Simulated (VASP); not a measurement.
# YP (Pm-3m) in VASP: further runs

Aim: see how the results for YP move with the level of theory and the settings. Levels: r2SCAN, LDA, PBE. Tasks: single point, relaxation of cell and atoms.

Everything below comes from runs of VASP 6.6.1. Logs are shortened: lines on timing, memory, paths and dates and some standing lists are left out, and cuts for length are marked.

### 1 The cell of the first run

The structure is cubic, space group Pm-3m (No. 221). The conventional cell has a = 3.476 Å, b = 3.476 Å, c = 3.476 Å, α = 90.00°, β = 90.00°, γ = 90.00°. Y (site symmetry m-3m) has 8 P at 3.01 Å and 6 Y at 3.48 Å within 4.0 Å. Within 4.0 Å of P (site symmetry m-3m) lie 8 Y at 3.01 Å and 6 P at 3.48 Å.

### 2 Single point, r2SCAN

The input, POSCAR:

```
YP
1.0
    3.4760620644      0.0000000000      0.0000000000
    0.0000000000      3.4760620644      0.0000000000
    0.0000000000      0.0000000000      3.4760620644
Y P
1 1
Direct
    0.0000000000      0.0000000000      0.0000000000
    0.5000000000      0.5000000000      0.5000000000
```

The input, INCAR.step1:

```
PREC     = Accurate       # precision mode
ENCUT    = 550            # plane-wave cutoff, eV
ISMEAR   = -1             # smearing method
SIGMA    = 0.02           # smearing width, eV
LREAL    = False          # projectors in reciprocal space
LASPH    = True           # aspherical terms in the spheres
NELM     = 120            # most SCF steps
NBANDS   = 15             # bands
GGA      = PE             # functional
ALGO     = Normal         # electronic algorithm
EDIFF    = 1E-5           # SCF threshold, eV
LWAVE    = True           # write WAVECAR
LCHARG   = False          # write CHGCAR
GGA_COMPAT= False
```

The input, INCAR.step2:

```
PREC     = Accurate       # precision mode
ENCUT    = 550            # plane-wave cutoff, eV
EDIFF    = 1E-6           # SCF threshold, eV
ISMEAR   = -1             # smearing method
SIGMA    = 0.02           # smearing width, eV
LREAL    = False          # projectors in reciprocal space
LASPH    = True           # aspherical terms in the spheres
NELM     = 120            # most SCF steps
ALGO     = Normal         # electronic algorithm
ISIF     = 2              # what is computed and relaxed
LWAVE    = False          # write WAVECAR
LCHARG   = False          # write CHGCAR
METAGGA  = R2SCAN         # meta-GGA
LMIXTAU  = True         
NBANDS   = 15             # bands
ISTART   = 1            
GGA_COMPAT= False
```

The input, KPOINTS:

```
Automatic mesh
0
Gamma
  8 8 8
```

Potentials or basis: VASP PAW PBE potentials, release 64 (Y_sv, P).

Launch:

```sh
> cat potpaw_PBE.64/Y_sv/POTCAR potpaw_PBE.64/P/POTCAR > POTCAR
> cp INCAR.step1 INCAR
> mpirun -np 1 vasp_std > vasp.out
> cp INCAR.step2 INCAR
> mpirun -np 1 vasp_std > vasp.out
```

OUTCAR:

```text
PREC = Accurate
   ENCUT = 550
   EDIFF = 1E-6
   ISMEAR = -1
   LREAL = False
   LASPH = True
   NELM = 120
   ISIF = 2
   METAGGA = R2SCAN
   ISTART = 1

 ion  position               nearest neighbor table
   1  0.000  0.000  0.000-   2 3.01   2 3.01   2 3.01   2 3.01   2 3.01   2 3.01   2 3.01   2 3.01

   2  0.500  0.500  0.500-   1 3.01   1 3.01   1 3.01   1 3.01   1 3.01   1 3.01   1 3.01   1 3.01

  LATTYP: Found a simple cubic cell.
 ALAT       =     3.4760620644

  Lattice vectors:

 A1 = (   3.4760620644,   0.0000000000,   0.0000000000)
 A2 = (   0.0000000000,   3.4760620644,   0.0000000000)
 A3 = (   0.0000000000,   0.0000000000,   3.4760620644)

Analysis of symmetry for initial positions (statically):
=====================================================================
 Subroutine PRICEL returns:
 Original cell was already a primitive cell.

 Routine SETGRP: Setting up the symmetry group for a
 simple cubic supercell.

 Subroutine GETGRP returns: Found 48 space group operations
 (whereof 48 operations were pure point group operations)
 out of a pool of 48 trial point group operations.

The static configuration has the point symmetry O_h .

Analysis of symmetry for dynamics (positions and initial velocities):
=====================================================================
 Subroutine PRICEL returns:
 Original cell was already a primitive cell.

 Routine SETGRP: Setting up the symmetry group for a
 simple cubic supercell.

 Subroutine GETGRP returns: Found 48 space group operations
 (whereof 48 operations were pure point group operations)
 out of a pool of 48 trial point group operations.

The dynamic configuration has the point symmetry O_h .

 Subroutine INISYM returns: Found 48 space group operations
 (whereof 48 operations are pure point group operations),
 and found     1 'primitive' translations

----------------------------------------------------------------------------------------

                                     Primitive cell

  volume of cell :      42.0013

  direct lattice vectors                    reciprocal lattice vectors
     3.476062064  0.000000000  0.000000000     0.287681860  0.000000000  0.000000000
     0.000000000  3.476062064  0.000000000     0.000000000  0.287681860  0.000000000
     0.000000000  0.000000000  3.476062064     0.000000000  0.000000000  0.287681860

  length of vectors
     3.476062064  3.476062064  3.476062064     0.287681860  0.287681860  0.287681860

  position of ions in fractional coordinates (direct lattice)
     0.000000000  0.000000000  0.000000000
     0.500000000  0.500000000  0.500000000

  ion indices of the primitive-cell ions
   primitive index   ion index
                 1           1
                 2           2

----------------------------------------------------------------------------------------

 KPOINTS: Automatic mesh

Automatic generation of k-mesh.
 Grid dimensions read from file:
 generate k-points for:    8    8    8

 Generating k-lattice:

  Cartesian coordinates                     Fractional coordinates (reciprocal lattice)
     0.035960232  0.000000000  0.000000000     0.125000000  0.000000000  0.000000000
     0.000000000  0.035960232  0.000000000     0.000000000  0.125000000  0.000000000
     0.000000000  0.000000000  0.035960232     0.000000000  0.000000000  0.125000000

  Length of vectors
     0.035960232  0.035960232  0.035960232

  Shift w.r.t. Gamma in fractional coordinates (k-lattice)
     0.000000000  0.000000000  0.000000000

 Subroutine IBZKPT returns following result:
 ===========================================

 Found     35 irreducible k-points:

 Following reciprocal coordinates:
            Coordinates               Weight
  0.000000  0.000000  0.000000      1.000000
  0.125000  0.000000  0.000000      6.000000
  0.250000  0.000000  0.000000      6.000000
  0.375000  0.000000  0.000000      6.000000
  0.500000  0.000000  0.000000      3.000000
  0.125000  0.125000  0.000000     12.000000
[... 16 lines left out ...]
  0.375000  0.375000  0.125000     24.000000
  0.500000  0.375000  0.125000     24.000000
 [... further k-points ...]
   k-points           NKPTS =     35   k-points in BZ     NKDIM =     35   number of bands    NBANDS=     15
   number of dos      NEDOS =    301   number of ions     NIONS =      2
   total plane-waves  NPLWV =  21952
   dimension x,y,z NGX =    28 NGY =   28 NGZ =   28
   dimension x,y,z NGXF=    56 NGYF=   56 NGZF=   56
   ions per type =               1   1
   NGX,Y,Z   is equivalent  to a cutoff of  13.39, 13.39, 13.39 a.u.
   NGXF,Y,Z  is equivalent  to a cutoff of  26.78, 26.78, 26.78 a.u.
 SYSTEM =  unknown system
   PREC   = accura    normal or accurate (medium, high low for compatibility)
   ISTART =      1    job   : 0-new  1-cont  2-samecut
   ICHARG =      0    charge: 1-file 2-atom 10-const
   ISPIN  =      1    spin polarized calculation?
   LNONCOLLINEAR =      F non collinear calculations
   LSORBIT =      F    spin-orbit coupling
   LASPH  =      T    aspherical Exc in radial PAW
   ENCUT  =  550.0 eV  40.42 Ry    6.36 a.u.   6.65  6.65  6.65*2*pi/ulx,y,z
   NELM   =    120;   NELMIN=  2; NELMDL=  0     # of ELM steps
   EDIFF  = 0.1E-05   stopping-criterion for ELM
   LREAL  =      F    real-space projection
[... 7 lines left out ...]
   TEBEG  =    0.0;   TEEND  =   0.0 temperature during run
   PSTRESS=    0.0 pullay stress
   NELECT =      16.0000    total number of electrons
   NUPDOWN=      -1.0000    fix difference up-down
   EMIN   =  10.00;   EMAX   =-10.00  energy-range for DOS
   EFERMI =   0.00;   METHOD = LEGACY
   ISMEAR =    -1;   SIGMA  =   0.02  broadening in eV -4-tet -1-fermi 0-gaus
   EFERMI_NEDOS =   21; number of points for ismear=-14 and -15
   IALGO  =     38    algorithm
   IMIX   =      4    mixing-type and parameters
     AMIX     =   0.40;   BMIX     =  1.00
     AMIX_MAG =   1.60;   BMIX_MAG =  1.00
  volume/ion in A,a.u.               =      21.00       141.72
  Fermi-wavevector in a.u.,A,eV,Ry     =   1.186754  2.242640 19.162236  1.408385
  Thomas-Fermi vector in A             =   2.322920
   LORBIT       =      0    0 simple, 1 ext, 2 COOP (PROOUT), +10 PAW based schemes
   METAGGA = R2SCAN    functional components
   LHFCALC =     F    Hartree Fock is set to
   AEXX    =    0.0000 exact exchange contribution
   IVDW    =     0    specifies the selected vdW correction
   LEPSILON=     F    determine dielectric tensor
   LRPA    =     F    only Hartree local field effects (RPA)
 non-spin polarized calculation
  energy-cutoff  :      550.00
  volume of cell :       42.00
 maximum number of plane-waves:      1245
 NGX is ok and might be reduce to    28
   NGX = 13   NGY = 13   NGZ = 13

 number of electron      16.0000000 magnetization

 Free energy of the ion-electron system (eV)
  ---------------------------------------------------
  ext. energy  EPLUGINS =         0.00000000
  ---------------------------------------------------
  free energy    TOTEN  =       -31.75399308 eV

  energy without entropy =      -31.75281172  energy(sigma->0) =      -31.75340240

 E-fermi :   5.9085     XC(G=0): -11.0990

 val. band max:        5.8526195276   @ k =   0.5000   0.5000   0.1250
 cond. band min:       5.9138929487   @ k =   0.5000   0.3750   0.0000
 fundamental gap:      0.0612734211
 Fermi energy:         5.9085446258

 k-point     1 :       0.0000    0.0000    0.0000
  band No.  band energies     occupation
      1     -38.6898      2.00000
      2     -17.8463      2.00000
      3     -17.8463      2.00000
      4     -17.8463      2.00000
      5      -5.9557      2.00000
      6       5.1442      2.00000
      7       5.1442      2.00000
      8       5.9146      0.84895
      9       5.9146      0.84895
     10       5.9146      0.84892
     11       9.9752      0.00000
     12       9.9752      0.00000
     13       9.9752      0.00000
     14      10.6906      0.00000
     15      15.8901      0.00000

 k-point     2 :       0.1250    0.0000    0.0000
  band No.  band energies     occupation
      1     -38.6849      2.00000
      2     -17.9157      2.00000
      3     -17.8398      2.00000
      4     -17.8398      2.00000
      5      -5.7673      2.00000
      6       4.0380      2.00000
      7       5.2775      2.00000
      8       5.7143      1.99988
      9       5.7143      1.99988
     10       6.6337      0.00000
     11      10.0504      0.00000
     12      10.2306      0.00000
     13      10.2306      0.00000
     14      11.4228      0.00000
     15      14.9365      0.00000

 k-point     3 :       0.2500    0.0000    0.0000
  band No.  band energies     occupation
      1     -38.6729      2.00000
      2     -18.0788      2.00000
      3     -17.8240      2.00000
      4     -17.8240      2.00000
      5      -5.2587      2.00000
      6       2.3581      2.00000
      7       5.2869      2.00000
      8       5.2869      2.00000
      9       5.6436      2.00000
     10       7.9460      0.00000
     11      10.2441      0.00000
     12      10.9007      0.00000
     13      10.9007      0.00000
     14      12.5549      0.00000
     15      13.2764      0.00000

 k-point     4 :       0.3750    0.0000    0.0000
  band No.  band energies     occupation
      1     -38.6609      2.00000
      2     -18.2363      2.00000
      3     -17.8081      2.00000
      4     -17.8081      2.00000
      5      -4.6211      2.00000
      6       0.9259      2.00000
      7       4.9145      2.00000
      8       4.9145      2.00000
      9       6.1056      0.00011
     10       9.7369      0.00000
     11      10.4581      0.00000
     12      11.8261      0.00000
     13      11.8261      0.00000
     14      11.9063      0.00000
     15      12.9981      0.00000
[... 307 lines left out ...]
 k-point    22 :       0.5000    0.2500    0.1250
  band No.  band energies     occupation
      1     -38.6352      2.00000
      2     -18.2415      2.00000
      3     -17.9999      2.00000
      4     -17.8403      2.00000
      5      -4.1242      2.00000
      6       1.3205      2.00000
      7       3.1643      2.00000
      8       5.1912      2.00000
      9       6.7802      0.00000
     10       8.3179      0.00000
     11       9.0089      0.00000
     12      11.2141      0.00000
     13      11.9414      0.00000
     14      13.2967      0.00000
     15      14.2525      0.00000

 k-point    23 :       0.3750    0.3750    0.1250
  band No.  band energies     occupation
      1     -38.6286      2.00000
      2     -18.1585      2.00000
      3     -18.1451      2.00000
      4     -17.8313      2.00000
      5      -4.1079      2.00000
      6       2.0791      2.00000
      7       2.5276      2.00000
      8       5.1387      2.00000
      9       6.5869      0.00000
     10       8.3078      0.00000
     11       8.6886      0.00000
     12      10.9837      0.00000
     13      11.0983      0.00000
     14      12.9849      0.00000
     15      15.6536      0.00000

 k-point    24 :       0.5000    0.3750    0.1250
  band No.  band energies     occupation
      1     -38.6239      2.00000
      2     -18.2094      2.00000
      3     -18.1393      2.00000
      4     -17.8247      2.00000
      5      -4.0229      2.00000
      6       1.9793      2.00000
      7       2.5409      2.00000
      8       5.3984      2.00000
      9       6.2167      0.00000
     10       8.2790      0.00000
     11       8.3922      0.00000
     12      10.9449      0.00000
     13      11.4810      0.00000
     14      13.0624      0.00000
     15      15.4691      0.00000

 [... further k-points ...]

------------------------ aborting loop because EDIFF is reached ----------------------------------------

  FORCE on cell =-STRESS in cart. coord.  units (eV):
  Direction    XX          YY          ZZ          XY          YZ          ZX
  --------------------------------------------------------------------------------------
  -------------------------------------------------------------------------------------
  Total       -0.0048620     -0.0048620     -0.0048620     -0.0000000     -0.0000000      0.0000000
  in kB       -0.1854658     -0.1854658     -0.1854658     -0.0000000     -0.0000000      0.0000000
  external PRESSURE =      -0.1854658 kB  Pullay stress =       0.0000000 kB

 VOLUME and BASIS-vectors are now :
 -----------------------------------------------------------------------------
  energy-cutoff  :      550.00
  volume of cell :       42.00
      direct lattice vectors                 reciprocal lattice vectors
     3.476062064  0.000000000  0.000000000     0.287681860  0.000000000  0.000000000
     0.000000000  3.476062064  0.000000000     0.000000000  0.287681860  0.000000000
     0.000000000  0.000000000  3.476062064     0.000000000  0.000000000  0.287681860

 POSITION                                       TOTAL-FORCE (eV/Angst)
 -----------------------------------------------------------------------------------
      0.00000      0.00000      0.00000         0.000000      0.000000      0.000000
      1.73803      1.73803      1.73803         0.000000      0.000000      0.000000
 -----------------------------------------------------------------------------------
    total drift:                               -0.000000      0.000000      0.000000

  FREE ENERGIE OF THE ION-ELECTRON SYSTEM (eV)
  ---------------------------------------------------
  free  energy   TOTEN  =       -31.7539930811 eV

  energy  without entropy=      -31.7528117228  energy(sigma->0) =      -31.75340240
```

Wall time 2.1 min (1 thread of Intel Xeon (Emerald Rapids), shared host); peak memory 0.19 GiB.

Results:

```
Free energy            : -31.7540 eV
Pressure               : 0.0 GPa
Band gap on the k mesh : zero (bands 8 and 9 overlap by 0.32 eV)
```

Levels at points of the mesh, in eV from the Fermi level:
| k point | band 4 | band 5 | band 6 | band 7 | band 8 | band 9 | band 10 | band 11 | band 12 | band 13 |
| --- | --- | --- | --- | --- | --- | --- | --- | --- | --- | --- |
| (0.00, 0.00, 0.00) | -23.75 | -11.86 | -0.76 | -0.76 | 0.01 | 0.01 | 0.01 | 4.07 | 4.07 | 4.07 |
| (0.50, 0.00, 0.00) | -23.71 | -10.19 | -5.59 | -1.14 | -1.14 | 0.44 | 4.65 | 5.23 | 5.44 | 6.60 |
| (0.50, 0.50, 0.00) | -23.67 | -10.04 | -3.38 | -3.38 | -0.49 | 1.05 | 2.05 | 2.05 | 3.15 | 5.95 |
| (0.50, 0.50, 0.50) | -24.05 | -8.56 | -4.62 | -4.62 | -4.62 | 4.32 | 4.32 | 4.32 | 6.09 | 6.09 |

Caveat: the structure was generated, so it needn't be the stable form of YP; semilocal functionals underestimate gaps, and a narrow one can read as zero; the PAW data sets were made with another functional, which shifts forces and pressure a little.

(Part 1 of 2 ends here.)

The gap in the log of VASP goes by the Fermi energy; the results here count the filled bands.